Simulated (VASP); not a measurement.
VASP runs on Te₂Mo (space group P6_3/mmc) share one base input (PBE GGA, plane waves, VASP's PBE PAW potentials (set 64)) and change the settings named in each case.

**KPOINTS**
```
Automatic
0
Gamma
  5 5 1
0 0 0
```

**INCAR**
```
EDIFF = 1E-6   # SCF stop (eV)
GGA = PE
LCHARG = F
ENCUT = 300
PREC = Accurate
LWAVE = F
ALGO = Normal
LMAXMIX = 4
NELM = 100   # most electronic steps
SYSTEM = Te2Mo
LREAL = F
SIGMA = 0.01   # width (eV)
LASPH = T
ISIF = 2
ISMEAR = -1
```

File POSCAR:
```
Te2Mo
1
    3.6237700000     0.0000000000     0.0000000000
   -1.8118850000     3.1382760000     0.0000000000
    0.0000000000     0.0000000000    14.8865390000
Te Mo
4 2
Direct
  0.3333330000   0.6666670000   0.6278200000
  0.6666670000   0.3333330000   0.3721800000
  0.6666670000   0.3333330000   0.1278200000
  0.3333330000   0.6666670000   0.8721800000
  0.3333330000   0.6666670000   0.2500000000
  0.6666670000   0.3333330000   0.7500000000
```

POTCAR, in this order: Te Mo_sv (PBE.64 set). Program: vasp_std.

| change | E(σ→0) (eV/atom) | pressure (GPa) | largest force (eV/Å) |
|---|---|---|---|
| base run | -5.9949 | -3.17 | 0.438 |
| GGA removed, POTCAR Te Mo_sv (LDA.64 set) | -6.7896 | -7.99 | 0.883 |
| GGA_COMPAT = .FALSE., LNONCOLLINEAR = .TRUE., LSORBIT = .TRUE., MAGMOM = 0.0 0.0 0.0 0.0 0.0 0.0 0.0 0.0 0.0 0.0 0.0 0.0 0.0 0.0 0.0 0.0 0.0 0.0, program vasp_ncl | -6.0965 | -3.06 | 0.420 |
| KPOINTS 2×2×1 Γ-centred mesh | -5.7565 | -2.52 | 0.280 |
 Energies of different potentials or functionals have different zeros.

The structure comes from a computed database's Te2Mo entry; how it stands against other phases isn't given here. The cell was not relaxed at this level, forces remain on its atoms, its lattice was scaled by up to 2.5 %.
